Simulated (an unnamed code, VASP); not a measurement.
# CsH: VASP beside the unnamed code, part 2 of 2

Wanted: the spread between two codes on one cell, functional and k mesh. The cell is generated by rule, not measured, and may not be a known phase. Of the first pair: The cell is taken from a series of runs on this material, whose earlier steps may have relaxed, scaled, displaced or heated it; both programs get it as it stands.

VASP 6.6.1 and the unnamed code.

So far: Starting point; VASP: relaxation of cell and atoms, LDA, pair 1; the unnamed code: relaxation of cell and atoms, LDA, pair 1; Side by side.

## Step 5: unnamed code: relaxation of cell and atoms, LDA, pair 2

Level of this step: the unnamed code beside VASP: Kohn-Sham DFT, plane waves, LDA (unnamed code).

The relaxed volume is the usual yardstick between codes: in a stiff, nearly cubic crystal its relative difference is about their pressure difference at one cell divided by the bulk modulus. Its start cell is another than that of the pair before, and may be another structure of the material.

The two relaxations start from unlike cells of this crystal, so only their ends are compared.

input.yaml

```yaml
crystal:
  lattice:
    - [4.892, 0.0, 0.0]
    - [-2.446, 4.2366, 0.0]
    - [0.0, 0.0, 7.061]
  atoms:
    - { symbol: Cs, position: [0.333333, 0.666667, 0.25] }
    - { symbol: Cs, position: [0.666667, 0.333333, 0.75] }
    - { symbol: H, position: [0.666667, 0.333333, 0.25] }
    - { symbol: H, position: [0.333333, 0.666667, 0.75] }
kpoints:
  mp_grid: { grid: [6, 6, 4] }
hamiltonian:
  xc: lda
scf:
  occupations: { method: gaussian, width: 0.02 }
output:
  forces: true
  stress: true
  eigenvalues: true
  write_density: true
  write_potential: true
  elf: true
  volumetric_format: npy
relax:
  adjacent_minimum: "off"
  f_tol: 0.005
  max_steps: 80
  cell: { stress_tol: 0.05 }
```

The run is started by

```sh
> dft run input.yaml --threads 4 --pin off --max-ram 7168MiB --backend cpu --events-out ev --progress --plain --runs-dir out
```

Numbers of over 12 decimals in the logs are rounded to 6 here.

Log:

```text
[...]
--- Relaxed structure (4 steps of the walk, 4 accepted, 1 SCFs on fresh bases) ---
[...]
cell:  # Å, volume = 137.3155 Å³
    - [5.103800, 0, 0.0]
    - [-2.551900, 4.420021, 0.0]
    - [0.0, 0.0, 6.086975]
  atoms:
    - { symbol: Cs, position: [0.333333, 0.666667, 0.25] }
    - { symbol: Cs, position: [0.666667, 0.333333, 0.75] }
    - { symbol: H, position: [0.666667, 0.333333, 0.25] }
    - { symbol: H, position: [0.333333, 0.666667, 0.75] }
[key lines of the parts left out:]
SCF converged after 5 iterations
Free energy (F): -11041.651006 eV
Fermi energy:    3.956641 eV
P = ⅓ Tr σ = -0.0389 GPa (-0.389 kbar)
```

Run time: 3.9 s. Hardware: 4 threads of Arm Neoverse V2, shared host.

## Step 6: VASP: relaxation of cell and atoms, LDA, pair 2

Its own start cell and the same functional (in two slightly different forms), mesh and smearing now go to VASP, with its own data sets.

INCAR

```
SYSTEM = CsH
PREC = Accurate
ENCUT = 500
EDIFF = 1E-07
NELM = 120
ISMEAR = 0
SIGMA = 0.02
LREAL = .FALSE.
ALGO = Normal
GGA = CA
NBANDS = 16
LORBIT = 11
LWAVE = .FALSE.
LCHARG = .FALSE.
ISIF = 3
IBRION = 2
NSW = 80
EDIFFG = -0.005
LASPH = .TRUE.
GGA_COMPAT = .FALSE.
NELMIN = 4
EFERMI = MIDGAP
KPAR = 2
```

POSCAR

```
CsH
1.0
    5.0947579026      0.0000000000      0.0000000000
   -2.5473789513      4.4121897615      0.0000000000
    0.0000000000      0.0000000000      6.0948428047
Cs H
2 2
Direct
    0.3333333727      0.6666667453      0.2500000000
    0.6666666273      0.3333332547      0.7500000000
    0.6666666273      0.3333332547      0.2500000000
    0.3333333727      0.6666667453      0.7500000000
```

KPOINTS

```
Automatic mesh
0
Gamma
6 6 4
0 0 0
```

Potentials, in the order of the species: Cs_sv and H (LDA family, release 64).

The run is started by

```sh
> mpirun -np 2 vasp_std
```

Log:

```text
[... set-up lines as in an earlier step ...]
 entering main loop
       N       E                     dE             d eps       ncg     rms          rms(c)
DAV:   1     0.122073108613E+03    0.12207E+03   -0.75706E+03   672   0.965E+02
DAV:   2     0.303516429987E+00   -0.12177E+03   -0.11645E+03   888   0.168E+02
DAV:   3    -0.114171910503E+02   -0.11721E+02   -0.11705E+02   880   0.622E+01
DAV:   4    -0.115524635568E+02   -0.13527E+00   -0.13525E+00   872   0.790E+00
[...]
DAV:  14    -0.964734218217E+01   -0.40038E-06   -0.63557E-07   720   0.274E-03    0.287E-03
DAV:  15    -0.964734179622E+01    0.38594E-06   -0.15019E-06   688   0.344E-03    0.195E-04
DAV:  16    -0.964734180219E+01   -0.59624E-08   -0.69061E-08   608   0.123E-03
   1 F= -.96473418E+01 E0= -.96473418E+01  d E =-.964734E+01
[...]
N       E                     dE             d eps       ncg     rms          rms(c)
DAV:   1    -0.964736031621E+01   -0.18520E-04   -0.60384E-04   744   0.134E-01    0.137E-02
DAV:   2    -0.964735360712E+01    0.67091E-05   -0.94970E-06   808   0.185E-02    0.782E-03
DAV:   3    -0.964735026006E+01    0.33471E-05   -0.10131E-05   904   0.179E-02    0.168E-03
DAV:   4    -0.964735027784E+01   -0.17788E-07   -0.37690E-07   664   0.345E-03
   2 F= -.96473503E+01 E0= -.96473503E+01  d E =-.847566E-05
 trial-energy change:   -0.000008  1 .order   -0.000008   -0.000010   -0.000006
 step:   1.7404(harm=  2.7205)  dis= 0.00000  next Energy=    -9.647353 (dE=-0.110E-04)
 reached required accuracy - stopping structural energy minimisation
```

Parts of OUTCAR (step 6):

```text
  Total        0.0100977      0.0100977     -0.0137035      0.0000000     -0.0000000      0.0000000
  in kB        0.1181008      0.1181008     -0.1602729      0.0000000     -0.0000000      0.0000000
  external PRESSURE =       0.0253096 kB  Pullay stress =       0.0000000 kB

 POSITION                                       TOTAL-FORCE (eV/Angst)
 -----------------------------------------------------------------------------------
      0.00000      2.94173      1.52322        -0.000000     -0.000000      0.000000
      2.54761      1.47086      4.56967         0.000000      0.000000      0.000000
      2.54761      1.47086      1.52322         0.000000     -0.000000      0.000000
      0.00000      2.94173      4.56967        -0.000000      0.000000      0.000000
 -----------------------------------------------------------------------------------
    total drift:                               -0.000000     -0.000056     -0.000000

  FREE ENERGIE OF THE ION-ELECTRON SYSTEM (eV)
  ---------------------------------------------------
  free  energy   TOTEN  =        -9.6473502778 eV

  energy  without entropy=       -9.6473502778  energy(sigma->0) =       -9.64735028

[... 2 parts as in an earlier step ...]

[... 2 further parts left out ...]
[key lines of the parts left out:]
E-fermi :   1.0709
```

## Step 7: Differences

The two programs side by side:

```csv
quantity,unnamed code,VASP,difference
volume (Å³),137.32,136.99,+0.24 %
"edge a after relaxation, in the typed setting (Å)",5.104,5.095,+0.17 %
"edge c after relaxation, in the typed setting (Å)",6.087,6.093,-0.10 %
```

## Step 8: VASP: zone-centre phonons, LDA

Second derivatives magnify differences that forces hide, and they need a tight electronic threshold.

INCAR

```
SYSTEM = CsH
PREC = Accurate
ENCUT = 500
EDIFF = 1E-08
NELM = 120
ISMEAR = 0
SIGMA = 0.01
LREAL = .FALSE.
ALGO = Normal
GGA = CA
NBANDS = 16
LORBIT = 11
LWAVE = .FALSE.
LCHARG = .FALSE.
ISIF = 2
IBRION = 8
LASPH = .TRUE.
GGA_COMPAT = .FALSE.
EFERMI = MIDGAP
KPAR = 2
```

POSCAR

```
CsH
1.0
    5.0961470500      0.0000000000      0.0000000000
   -2.5480735250      4.4133928068      0.0000000000
    0.0000000000      0.0000000000      6.0794210478
Cs H
2 2
Direct
    0.3333333333      0.6666666667      0.2500000000
    0.6666666667      0.3333333333      0.7500000000
    0.6666666667      0.3333333333      0.2500000000
    0.3333333333      0.6666666667      0.7500000000
```

KPOINTS is that of step 6.

The run is started by

```sh
> mpirun -np 2 vasp_std
```

Log:

```text
[... set-up lines as in an earlier step ...]
 entering main loop
       N       E                     dE             d eps       ncg     rms          rms(c)
DAV:   1     0.121107561755E+03    0.12111E+03   -0.76050E+03   672   0.957E+02
DAV:   2     0.372465727385E+00   -0.12074E+03   -0.11655E+03   848   0.168E+02
DAV:   3    -0.114218859144E+02   -0.11794E+02   -0.11780E+02   880   0.631E+01
DAV:   4    -0.115553268516E+02   -0.13344E+00   -0.13343E+00   856   0.791E+00
[...]
DAV:  14    -0.964726144376E+01   -0.40678E-06   -0.77594E-07   880   0.292E-03    0.285E-03
DAV:  15    -0.964726106345E+01    0.38031E-06   -0.14698E-06   816   0.350E-03    0.212E-04
DAV:  16    -0.964726106817E+01   -0.47232E-08   -0.61675E-08   744   0.945E-04
   1 F= -.96472611E+01 E0= -.96472611E+01  d E =0.000000E+00
 Linear response reoptimize wavefunctions to high precision
DAV:   1    -0.964726106801E+01    0.16030E-09   -0.13753E-09   704   0.168E-04
DAV:   2    -0.964726106802E+01   -0.54570E-11   -0.41057E-11   528   0.412E-05
 Linear response DOF=           4
 Linear response progress:
[...]
RMM:  10    -0.160908361189E-01    0.78636E-07   -0.36791E-09  3747   0.289E-05    0.435E-06
RMM:  11    -0.160908759149E-01   -0.39796E-07   -0.73897E-10  3531   0.119E-05    0.101E-06
RMM:  12    -0.160908660527E-01    0.98621E-08   -0.16200E-09  3321   0.696E-06    0.326E-07
 first order change of Fermi-energy   0.12625E-04
 force on displaced ion       3 direction 1 :  -1.146   0.000   0.000
 Linear response progress:
  Degree of freedom:   4/  4
       N       E                     dE             d eps       ncg     rms          rms(c)
RMM:   1    -0.158856933057E-01   -0.15886E-01   -0.11825E-02  1347   0.319E-01
RMM:   2    -0.153499464006E-01    0.53575E-03   -0.40432E-04  1386   0.657E-02    0.739E-02
RMM:   3    -0.156112567885E-01   -0.26131E-03   -0.12290E-04  1258   0.366E-02    0.419E-02
RMM:   4    -0.161858142717E-01   -0.57456E-03   -0.13477E-04  1299   0.378E-02    0.465E-03
[...]
RMM:  11    -0.162320236485E-01   -0.19132E-07   -0.84838E-10  1419   0.119E-05    0.124E-06
RMM:  12    -0.162320117873E-01    0.11861E-07   -0.88260E-10  1320   0.930E-06    0.327E-07
RMM:  13    -0.162320164592E-01   -0.46719E-08   -0.11740E-09   981   0.726E-06    0.176E-07
 first order change of Fermi-energy   0.13394E-03
 force on displaced ion       3 direction 3 :  -0.000   0.000  -0.915
 Linear response finished
```

From OUTCAR (step 8):

```text
  Total        0.0051491      0.0051491      0.0362983     -0.0000000     -0.0000000      0.0000000
  in kB        0.0603341      0.0603341      0.4253247     -0.0000000     -0.0000000      0.0000000
  external PRESSURE =       0.1819976 kB  Pullay stress =       0.0000000 kB

 POSITION                                       TOTAL-FORCE (eV/Angst)
 -----------------------------------------------------------------------------------
     -0.00000      2.94226      1.51986         0.000000     -0.000000      0.000000
      2.54807      1.47113      4.55957        -0.000000      0.000000      0.000000
      2.54807      1.47113      1.51986         0.000000     -0.000000      0.000000
     -0.00000      2.94226      4.55957        -0.000000      0.000000      0.000000
 -----------------------------------------------------------------------------------
    total drift:                                0.000000     -0.000000      0.000000

[... 1 part as in an earlier step ...]

[... 1 further part left out ...]
```

## Step 9: unnamed code: zone-centre phonons, LDA

The same cell, functional (in two slightly different forms) and mesh now go to the unnamed code, which takes its cutoff from its data sets.

The cell is taken from a series of runs on this material, whose earlier steps may have relaxed, scaled, displaced or heated it; both programs get it as it stands.

input.yaml

```yaml
crystal:
  lattice:
    - [5.09614705, 0.0, 0.0]
    - [-2.548073525, 4.4133928068, 0.0]
    - [0.0, 0.0, 6.0794210478]
  atoms:
    - { symbol: Cs, position: [0.3333333333, 0.6666666667, 0.25] }
    - { symbol: Cs, position: [0.6666666667, 0.3333333333, 0.75] }
    - { symbol: H, position: [0.6666666667, 0.3333333333, 0.25] }
    - { symbol: H, position: [0.3333333333, 0.6666666667, 0.75] }
kpoints:
  mp_grid: { grid: [6, 6, 4] }
hamiltonian:
  xc: lda
scf:
  occupations: { method: fixed }
output:
  eigenvalues: true
phonons:
  method: dfpt
  qmesh: [2, 2, 1]
  temperatures: { t_max: 1000, t_step: 50 }
  qpath:
    path:
      - [[0.0, 0.0, 0.0], [0.5, 0.0, 0.0], [0.33333333, 0.33333333, 0.0], [0.0, 0.0, 0.0], [0.0, 0.0, 0.5], [0.5, 0.0, 0.5], [0.33333333, 0.33333333, 0.5], [0.0, 0.0, 0.5]]
      - [[0.5, 0.0, 0.5], [0.5, 0.0, 0.0]]
      - [[0.33333333, 0.33333333, 0.5], [0.33333333, 0.33333333, 0.0]]
    npoints: 10
  non_analytic_term:
    high_frequency_dielectric_tensor: [[2.987, 0.0, 0.0], [0.0, 2.987, 0.0], [0.0, 0.0, 3.0779]]
    born_effective_charges:
      - { species: Cs, tensor: [[0.959, 0.0, 0.0], [0.0, 0.959, 0.0], [0.0, 0.0, 1.1212]] }
      - { species: Cs, tensor: [[0.959, 0.0, 0.0], [0.0, 0.959, 0.0], [0.0, 0.0, 1.1212]] }
      - { species: H, tensor: [[-0.959, 0.0, 0.0], [0.0, -0.959, 0.0], [0.0, 0.0, -1.1212]] }
      - { species: H, tensor: [[-0.959, 0.0, 0.0], [0.0, -0.959, 0.0], [0.0, 0.0, -1.1212]] }
    source: "zone-centre run at this cell"
```

The run is started by

```sh
> dft run input.yaml --threads 4 --pin off --max-ram 7168MiB --backend cpu --events-out ev --progress --plain --runs-dir out
```

Log:

```text
[...]
largest difference from the sums on the solved wave vectors: F 1.55e-1 eV, S 2.21e-4 and C_V 6.35e-5 eV/K
  zero-point energy: 0.223375 eV/cell   skipped modes (ω ≤ 0): 3   left out of the sums: 1.28e-4 of the cell's modes: C_V's classical limit lies that fraction below 3 k_B per atom; for a crystal, a wire or a layer, F and S can be off by more, and a phonons.interpolated_qmesh denser along its periods is the remedy for the sampling
[key lines of the parts left out:]
SCF converged after 9 iterations
Free energy (F): -11041.651068 eV
Fermi energy:    2.707463 eV
```

It took 17 s on 4 threads of Arm Neoverse V2, shared host.

## Step 10: Side by side

What differs besides the data sets and the points named for the pairs above, as far as they apply: VASP's run holds the zone centre alone. Total energies have different zeros and are not compared.

Compared:

```csv
quantity,unnamed code,VASP,difference
optical mode 1 to 2 (cm⁻¹),30.9,30.7,+0.2
optical mode 3 (cm⁻¹),58.5,59.2,-1.15 %
optical mode 4 (cm⁻¹),465.3,472.3,-1.49 %
optical mode 5 (cm⁻¹),519.2,526.2,-1.33 %
optical mode 6 to 7 (cm⁻¹),550.8,557.8,-1.25 %
optical mode 8 to 9 (cm⁻¹),555.9,562.7,-1.21 %
```

Modes are paired by rising frequency, not by their patterns, so a pair may set unlike modes beside each other; they are those without the splitting of longitudinal modes.

## Step 11: Outcome

```json
{
  "difference in volume (relaxation of cell and atoms, LDA, pair 1)": "-0.16 %",
  "difference in volume (relaxation of cell and atoms, LDA, pair 2)": "0.24 %",
  "r.m.s. difference of the optical zone-centre modes, each program's sorted by frequency (zone-centre phonons, LDA)": "5.7 cm⁻¹",
  "difference in optical mode 4 (zone-centre phonons, LDA)": "-1.5 %"
}
```

The difference in volume is 0.24 % (relaxation of cell and atoms, LDA, pair 2), within the 1.2 % picked in this series as the mark of a large difference, as far as the stopping tolerances let one tell. Among the rows given in per cent, the largest difference of the zone-centre phonons, LDA pair is in optical mode 4, -1.5 %. Such differences can come from data sets, numerical settings and the points named under the comparisons, not from the functional's error against experiment.

[Lines on the potential files, build, host, timing and source positions are cut from VASP's logs without a mark.]

[Logs are printed without paths, hosts, clocks, repeated set-up lines and the standing remarks that a program may print on its own settings, such as how far it seeks lower states.]

[Hosts, paths, dates, database ids (printed as entryN), source tags and the programs' standing remarks are cut or masked in the printed files.]

[VASP runs that did not converge can be left out without a line of their own.]
